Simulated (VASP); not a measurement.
Cost and result of VASP (PAW) for the bulk modulus of Cu$_{3}$Au (L1_2). Static lattice, third-order Birch-Murnaghan fit over five volumes. The cost counts the five points of the equation of state, all on the same mesh and cut-off. With PBE it took about 6 core-minutes. The timings are rough (shared machines, no repeats); factors under 2 mean little.

| level | k-mesh | cut-off (eV) | bulk modulus (GPa) | cost over PBE |
|---|---|---|---|---|
| PBEsol | 8×8×8 | 520 | 166 | within a factor of 2 |
| LDA | 8×8×8 | 520 | 183 | within a factor of 2 |
| PBE | 8×8×8 | 520 | 140 | reference |
| PBE-D3 (zero damping) | 8×8×8 | 520 | ? | within a factor of 2 |
| vdW-DF-cx | 8×8×8 | 520 | 161 | within a factor of 2 |
| vdW-DF2 | 8×8×8 | 520 | 99.8 | within a factor of 2 |
| r2SCAN | 8×8×8 | 520 | 162 | about 4 times |
| SCAN | 8×8×8 | 520 | 166 | ? |

Complete the blanks.

- PBE-D3 (zero damping), bulk modulus (GPa): 156
- SCAN, cost over PBE: about 5 times

Not every level that was run is shown.

The compound is Cu3Au in the L1_2 structure.
